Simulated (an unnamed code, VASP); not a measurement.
**AlGa7As8 (alloy, x = 0.875, one random ordering in a cell of 16 atoms (invented)) in two plane-wave programs**

One calculation is typed for both programs; each brings its own data sets. How far apart do they land? The cell is generated by rule, not measured, and may not be a known phase. The cell is taken from a series of runs on this material, whose earlier steps may have relaxed, scaled, displaced or heated it; both programs get it as it stands.

Program: the unnamed code. Level of theory: plane waves, with VASP 6.6.1 beside it; r2SCAN. Results are calculated unless marked as measured.

### 1. The starting structure

The structure is cubic, space group F-43m (No. 216). Conventional cell: a = 11.308 Å, b = 11.308 Å, c = 11.308 Å, α = 90.00°, β = 90.00°, γ = 90.00°. Nearest to Ga lie 4 As at 2.45 Å. Ga has 4 As at 2.45 Å nearest. Al has 4 As at 2.45 Å nearest. Nearest to As lie 4 Ga at 2.45 Å. Nearest to As lie 3 Ga at 2.45 Å and 1 Al at 2.45 Å. Farther neighbours are not listed.

### 2. VASP: relaxation of cell and atoms, r2SCAN

The relaxed volume is the usual yardstick between codes: in a stiff, nearly cubic crystal its relative difference is about their pressure difference at one cell divided by the bulk modulus.

Lines of VASP's logs that name or quote its potential files are left out.

INCAR reads:

```
SYSTEM = AlGa7As8
PREC = Accurate
ENCUT = 550
EDIFF = 1E-07
NELM = 120
ISMEAR = 0
SIGMA = 0.02
LREAL = .FALSE.
ALGO = Normal
METAGGA = R2SCAN
LASPH = .TRUE.
NBANDS = 83
LORBIT = 11
LWAVE = .FALSE.
LCHARG = .FALSE.
ISIF = 3
IBRION = 2
NSW = 80
EDIFFG = -0.005
GGA_COMPAT = .FALSE.
NELMIN = 4
EFERMI = MIDGAP
LMIXTAU = .TRUE.
KPAR = 4
```

POSCAR reads:

```
AlGa7As8
1.0
    0.0000000000      5.6540000000      5.6540000000
    5.6540000000      0.0000000000      5.6540000000
    5.6540000000      5.6540000000      0.0000000000
Ga Al As
7 1 8
Direct
    0.0000000000      0.0000000000      0.0000000000
    0.0000000000      0.5000000000      0.0000000000
    0.5000000000      0.5000000000      0.0000000000
    0.5000000000      0.0000000000      0.0000000000
    0.0000000000      0.5000000000      0.5000000000
    0.0000000000      0.0000000000      0.5000000000
    0.5000000000      0.0000000000      0.5000000000
    0.5000000000      0.5000000000      0.5000000000
    0.8750000000      0.3750000000      0.8750000000
    0.8750000000      0.8750000000      0.8750000000
    0.3750000000      0.8750000000      0.8750000000
    0.3750000000      0.3750000000      0.8750000000
    0.8750000000      0.8750000000      0.3750000000
    0.8750000000      0.3750000000      0.3750000000
    0.3750000000      0.3750000000      0.3750000000
    0.3750000000      0.8750000000      0.3750000000
```

KPOINTS reads:

```
Automatic mesh
0
Gamma
4 4 4
0 0 0
```

Potentials, in the order of the species: Ga_d, Al and As (PBE family, release 64).

Launch:

```console
mpirun -np 4 vasp_std
```

Numbers of over 12 decimals in the logs are rounded to 6 here.

Log:

```text
[banner, memory and clock lines left out]
running    4 mpi-ranks, on    1 nodes
 distrk:  each k-point on    1 cores,    4 groups
 distr:  one band on    1 cores,    1 groups

 POSCAR found type information on POSCAR GaAlAs
 POSCAR found :  3 types and      16 ions
|                                                                             |
|               ----> ADVICE to this user running VASP <----                  |
|                                                                             |
|     You enforced a specific xc type in the INCAR file but a different       |
|     [... a line on the potential file left out ...]
|     I HOPE YOU KNOW WHAT YOU ARE DOING!                                     |
|                                                                             |

 LDA part: xc-table for (None), standard interpolation
 POSCAR, INCAR and KPOINTS ok, starting setup
 FFT: planning ... GRIDC
 FFT: planning ... GRID_SOFT
 FFT: planning ... GRID
 WAVECAR not read
 entering main loop
       N       E                     dE             d eps       ncg     rms          rms(c)
DAV:   1     0.129282129464E+04    0.12928E+04   -0.60193E+04  1504   0.234E+03
DAV:   2     0.894336679631E+02   -0.12034E+04   -0.11528E+04  1400   0.690E+02
DAV:   3    -0.200589605521E+03   -0.29002E+03   -0.27439E+03  1600   0.215E+02
DAV:   4    -0.226370393841E+03   -0.25781E+02   -0.25364E+02  1546   0.616E+01
DAV:   5    -0.227791598158E+03   -0.14212E+01   -0.14151E+01  1760   0.154E+01    0.985E+00
DAV:   6    -0.218651221916E+03    0.91404E+01   -0.50362E+00  1880   0.192E+01    0.551E+00
DAV:   7    -0.208068605135E+03    0.10583E+02   -0.24808E+00  1460   0.720E+00    0.250E+00
DAV:   8    -0.211825846139E+03   -0.37572E+01   -0.32384E+00  1431   0.662E+00    0.941E-01
DAV:   9    -0.211799694988E+03    0.26151E-01   -0.34223E-01  1573   0.316E+00    0.803E-01
DAV:  10    -0.211820680019E+03   -0.20985E-01   -0.86001E-02  1487   0.209E+00    0.436E-01
DAV:  11    -0.211972775157E+03   -0.15210E+00   -0.28867E-01  1433   0.254E+00    0.158E-01
DAV:  12    -0.212036202354E+03   -0.63427E-01   -0.38333E-02  1597   0.103E+00    0.200E-01
DAV:  13    -0.212036206578E+03   -0.42242E-05   -0.18518E-03  1658   0.188E-01    0.203E-01
DAV:  14    -0.212034456607E+03    0.17500E-02   -0.24520E-03  1514   0.320E-01    0.850E-02
[...]
DAV:  24    -0.212036984001E+03    0.35321E-05   -0.16386E-06  1480   0.245E-02    0.939E-03
DAV:  25    -0.212036993502E+03   -0.95008E-05   -0.60685E-06  1796   0.457E-02    0.240E-03
DAV:  26    -0.212036994234E+03   -0.73286E-06   -0.27544E-06  1717   0.108E-02    0.197E-03
DAV:  27    -0.212036993940E+03    0.29422E-06   -0.81788E-07  1280   0.189E-02    0.171E-03
DAV:  28    -0.212036994250E+03   -0.31000E-06   -0.11935E-07   908   0.329E-03    0.129E-03
DAV:  29    -0.212036994575E+03   -0.32528E-06   -0.22191E-07  1180   0.121E-02    0.103E-03
DAV:  30    -0.212036994369E+03    0.20661E-06   -0.52204E-08   811   0.315E-03    0.484E-04
DAV:  31    -0.212036994277E+03    0.91335E-07   -0.27983E-08   787   0.104E-03
   1 F= -.21203699E+03 E0= -.21203699E+03  d E =-.212037E+03
[... from here on, the cycles between the ionic steps are left out ...]
   2 F= -.21204139E+03 E0= -.21204139E+03  d E =-.439173E-02
   3 F= -.21204314E+03 E0= -.21204314E+03  d E =-.614738E-02
   4 F= -.21204313E+03 E0= -.21204313E+03  d E =-.613477E-02
   5 F= -.21204314E+03 E0= -.21204314E+03  d E =-.614917E-02
   6 F= -.21204329E+03 E0= -.21204329E+03  d E =-.149118E-03
   7 F= -.21204332E+03 E0= -.21204332E+03  d E =-.181141E-03
 curvature:  -0.62 expect dE=-0.132E-04 dE for cont linesearch -0.649E-05
 ZBRENT: interpolating
 opt :   1.6937  next Energy=  -212.043333 (dE=-0.190E-03)
 bond charge predicted
       N       E                     dE             d eps       ncg     rms          rms(c)
DAV:   1    -0.212043321477E+03    0.31078E-05   -0.27142E-03  1517   0.185E-01    0.884E-03
DAV:   2    -0.212043332405E+03   -0.10928E-04   -0.94639E-05  1736   0.464E-02    0.451E-03
DAV:   3    -0.212043333021E+03   -0.61640E-06   -0.68851E-06  1842   0.116E-02    0.308E-03
DAV:   4    -0.212043332353E+03    0.66821E-06   -0.50519E-07  1389   0.884E-03    0.154E-03
DAV:   5    -0.212043332170E+03    0.18277E-06   -0.85121E-07  1311   0.512E-03    0.541E-04
DAV:   6    -0.212043332456E+03   -0.28577E-06   -0.30984E-07  1282   0.443E-03    0.290E-04
DAV:   7    -0.212043332588E+03   -0.13225E-06   -0.43245E-08   814   0.218E-03    0.171E-04
DAV:   8    -0.212043332817E+03   -0.22912E-06   -0.24959E-08   760   0.137E-03    0.101E-04
DAV:   9    -0.212043332805E+03    0.12009E-07   -0.93114E-09   730   0.722E-04
   8 F= -.21204333E+03 E0= -.21204333E+03  d E =-.189358E-03
 curvature:  -0.84 expect dE=-0.688E-05 dE for cont linesearch -0.721E-08
 trial: gam= 0.00299 g(F)=  0.142E-05 g(S)=  0.678E-05 ort = 0.138E-05 (trialstep = 0.108E+01)
 search vector abs. value=  0.821E-05
 reached required accuracy - stopping structural energy minimisation
```

From OUTCAR (step 2):

```text
ion  position               nearest neighbor table
   1  0.000  0.000  0.000-   9 2.45  10 2.45  11 2.45  13 2.45
   2  0.000  0.500  0.000-   9 2.45  10 2.45  12 2.45  14 2.45
   3  0.500  0.500  0.000-   9 2.45  11 2.45  12 2.45  15 2.45
   4  0.500  0.000  0.000-  10 2.45  11 2.45  12 2.45  16 2.45
   5  0.000  0.500  0.500-   9 2.45  13 2.45  14 2.45  15 2.45
   6  0.000  0.000  0.500-  10 2.45  13 2.45  14 2.45  16 2.45
   7  0.500  0.000  0.500-  11 2.45  13 2.45  15 2.45  16 2.45
   8  0.500  0.500  0.500-  12 2.45  14 2.45  15 2.45  16 2.45
   9  0.875  0.375  0.875-   1 2.45   2 2.45   3 2.45   5 2.45
  10  0.875  0.875  0.875-   1 2.45   2 2.45   4 2.45   6 2.45
  11  0.375  0.875  0.875-   1 2.45   3 2.45   4 2.45   7 2.45
  12  0.375  0.375  0.875-   2 2.45   3 2.45   4 2.45   8 2.45
  13  0.875  0.875  0.375-   1 2.45   5 2.45   6 2.45   7 2.45
  14  0.875  0.375  0.375-   2 2.45   5 2.45   6 2.45   8 2.45
  15  0.375  0.375  0.375-   3 2.45   5 2.45   7 2.45   8 2.45
  16  0.375  0.875  0.375-   4 2.45   6 2.45   7 2.45   8 2.45

  LATTYP: Found a face centered cubic cell.
 ALAT       =    11.3080000000

 Subroutine GETGRP returns: Found 24 space group operations
 (whereof 24 operations were pure point group operations)

The static configuration has the point symmetry T_d .

 Found      8 irreducible k-points:

   k-points           NKPTS =      8   k-points in BZ     NKDIM =      8   number of bands    NBANDS=     83

   dimension x,y,z NGX =    64 NGY =   64 NGZ =   64
   dimension x,y,z NGXF=   128 NGYF=  128 NGZF=  128

   ENCUT  =  550.0 eV  40.42 Ry    6.36 a.u.  15.29 15.29 15.29*2*pi/ulx,y,z

   NELECT =     134.0000    total number of electrons

 k-points in reciprocal lattice and weights: Automatic mesh
   0.00000000  0.00000000  0.00000000       0.016
   0.25000000  0.00000000  0.00000000       0.125
   0.50000000  0.00000000  0.00000000       0.062
   0.25000000  0.25000000  0.00000000       0.094
   0.50000000  0.25000000  0.00000000       0.375
  -0.25000000  0.25000000  0.00000000       0.188
   0.50000000  0.50000000  0.00000000       0.047
  -0.25000000  0.50000000  0.25000000       0.094

 average (electrostatic) potential at core
       1 -71.2615       2 -71.2742       3 -71.2742       4 -71.2742       5 -71.2742
       6 -71.2742       7 -71.2742       8 -79.6169       9 -54.9260      10 -54.9260
      11 -54.9260      12 -54.8315      13 -54.9260      14 -54.8315      15 -54.8315
      16 -54.8315

 E-fermi :   4.1265

 k-point     1 :       0.0000    0.0000    0.0000
  band No.  band energies     occupation
    ...
     63       2.4942      2.00000
     64       2.4942      2.00000
     65       3.5976      2.00000
     66       3.5976      2.00000
     67       3.5976      2.00000
     68       4.6553      0.00000
     69       4.9648      0.00000
     70       4.9648      0.00000
     71       4.9648      0.00000
     72       5.3111      0.00000
    ...

 k-point     2 :       0.2500    0.0000    0.0000
  band No.  band energies     occupation
    ...
     63       2.1820      2.00000
     64       2.5923      2.00000
     65       2.5923      2.00000
     66       3.3715      2.00000
     67       3.3715      2.00000
     68       5.1667      0.00000
     69       5.5894      0.00000
     70       5.5894      0.00000
     71       5.6060      0.00000
     72       5.7327      0.00000
    ...

 k-point     3 :       0.5000    0.0000    0.0000
  band No.  band energies     occupation
    ...
     63       1.5842      2.00000
     64       2.8950      2.00000
     65       2.8950      2.00000
     66       2.9731      2.00000
     67       2.9731      2.00000
     68       5.4540      0.00000
     69       5.5839      0.00000
     70       6.0370      0.00000
     71       6.0370      0.00000
     72       6.1668      0.00000
    ...

  Total        0.0273851      0.0273851      0.0273851     -0.0000000      0.0000000     -0.0000000
  in kB        0.1203461      0.1203461      0.1203461     -0.0000000      0.0000000     -0.0000000
  external PRESSURE =       0.1203461 kB  Pullay stress =       0.0000000 kB

  energy-cutoff  :      550.00
  volume of cell :      364.58
      direct lattice vectors                 reciprocal lattice vectors
    -0.000000000  5.670063363  5.670063363    -0.088182436  0.088182436  0.088182436
     5.670063363 -0.000000000  5.670063363     0.088182436 -0.088182436  0.088182436
     5.670063363  5.670063363  0.000000000     0.088182436  0.088182436 -0.088182436

 POSITION                                       TOTAL-FORCE (eV/Angst)
 -----------------------------------------------------------------------------------
      0.00000      0.00000      0.00000        -0.000000     -0.000000     -0.000000
      2.83503      0.00242      2.83503        -0.000000      0.001487     -0.000000
      2.83503      2.83503      5.66765        -0.000000     -0.000000     -0.001487
      0.00242      2.83503      2.83503         0.001487     -0.000000     -0.000000
      5.66765      2.83503      2.83503        -0.001487     -0.000000     -0.000000
      2.83503      2.83503      0.00242        -0.000000     -0.000000      0.001487
      2.83503      5.66765      2.83503        -0.000000     -0.001487     -0.000000
      5.67006      5.67006      5.67006        -0.000000     -0.000000     -0.000000
      7.08752      9.92267      7.08752         0.001058     -0.001058      0.001058
      9.92267      9.92267      9.92267        -0.001058     -0.001058     -0.001058
      9.92267      7.08752      7.08752        -0.001058      0.001058      0.001058
      7.08558      7.08558      4.25454         0.000479      0.000479     -0.000479
      7.08752      7.08752      9.92267         0.001058      0.001058     -0.001058
      4.25454      7.08558      7.08558        -0.000479      0.000479      0.000479
      4.25454      4.25454      4.25454        -0.000479     -0.000479     -0.000479
      7.08558      4.25454      7.08558         0.000479     -0.000479      0.000479
 -----------------------------------------------------------------------------------
    total drift:                                0.000002      0.000002      0.000002

  FREE ENERGIE OF THE ION-ELECTRON SYSTEM (eV)
  ---------------------------------------------------
  free  energy   TOTEN  =      -212.0433328051 eV

  energy  without entropy=     -212.0433328051  energy(sigma->0) =     -212.04333281

 reached required accuracy - stopping structural energy minimisation

 total charge
# of ion       s       p       d       tot
------------------------------------------
    1        0.847   0.787   9.998  11.632
    2        0.846   0.785   9.998  11.628
    3        0.846   0.785   9.998  11.628
    4        0.846   0.785   9.998  11.628
    5        0.846   0.785   9.998  11.628
    6        0.846   0.785   9.998  11.628
    7        0.846   0.785   9.998  11.628
    8        0.403   0.383   0.000   0.785
    9        1.204   1.633   0.032   2.868
   10        1.204   1.633   0.032   2.868
   11        1.204   1.633   0.032   2.868
   12        1.199   1.660   0.030   2.889
   13        1.204   1.633   0.032   2.868
   14        1.199   1.660   0.030   2.889
   15        1.199   1.660   0.030   2.889
   16        1.199   1.660   0.030   2.889
--------------------------------------------------
tot         15.938  19.050  70.230 105.218

[... 3 further parts left out ...]
```

The run keeps the 24 symmetry operations of its start, so it cannot find a distortion of lower symmetry.

[end of part 1 of 2]

[Lines on the potential files, build, host, timing and source positions are cut from VASP's logs without a mark.]

[Logs are printed without paths, hosts, clocks, repeated set-up lines and the standing remarks that a program may print on its own settings, such as how far it seeks lower states.]

[Hosts, paths, dates, database ids (printed as entryN), source tags and the programs' standing remarks are cut or masked in the printed files.]

[VASP runs that did not converge can be left out without a line of their own.]
